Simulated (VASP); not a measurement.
Here is the system:

```xyz
4
Lattice="1.2637 -2.1887 0.0000 1.2637 2.1887 0.0000 0.0000 0.0000 9.1144" Properties=species:S:1:pos:R:3 pbc="T T T"
C      0.0000     0.0000     2.2786
C      0.0000     0.0000     6.8358
C      1.2637     0.7296     2.2786
C      1.2637    -0.7296     6.8358
```

Level of theory: RPBE GGA, VASP's PBE PAW potentials (set 64) (plane waves; VASP). Numerical set-up: 520 eV cut-off, 10×10×3 Γ-centred mesh, Gaussian smearing of 0.050 eV, potentials C.

Without a dispersion term in the relaxation, distances and binding between the weakly bound layers, chains or molecules are unreliable, and so is what depends on them.

**Question.** The ions and cell shape at fixed volume are relaxed. Give the cell that the relaxation ends in.

**Answer.** 
```xyz
4
Lattice="1.2390 -2.1461 0.0000 1.2390 2.1461 0.0000 0.0000 0.0000 9.4803" Properties=species:S:1:pos:R:3 pbc="T T T"
C      0.0000     0.0000     2.3701
C      0.0000     0.0000     7.1102
C      1.2390     0.7154     2.3701
C      1.2390    -0.7154     7.1102
```
Space group P6_3/mmc (194), at a tolerance of 0.03 Å.

**Question.** How much energy does the relaxation gain?

**Answer.** The energy (σ→0) changes by -25.5 meV/atom, in 3 ionic steps.

```csv
step,E(σ→0) (eV),max force (eV/Å),pressure (GPa),volume (Å³)
1,-35.1962,0.000,-10.62,50.42
2,-35.2981,0.000,0.31,50.42
3,-35.2982,0.000,-0.02,50.42
```

The compound is C in the graphite structure. This cell is one point of a volume scan, at 1.06 of the reference volume. Symmetry was kept, so distortions that lower it aren't found.
